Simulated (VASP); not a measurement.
Computed with SCAN meta-GGA, VASP's PBE PAW potentials (set 64) (plane waves; VASP).

Gaps are without spin-orbit coupling.

| Quantity | Result |
|---|---|
| volume per atom | 22.30 Å³/atom |
| band gap (over mesh and band path) | 0.60 eV |
| smallest direct gap (over mesh and band path) | 1.02 eV |

Which relaxed crystal gives these values?
A. SiC, P6_3mc (186)
B. PtSe2, P-3m1 (164)
C. PtS2, P-3m1 (164)
D. BAs, F-43m (216)

B, PtSe2, P-3m1 (164)
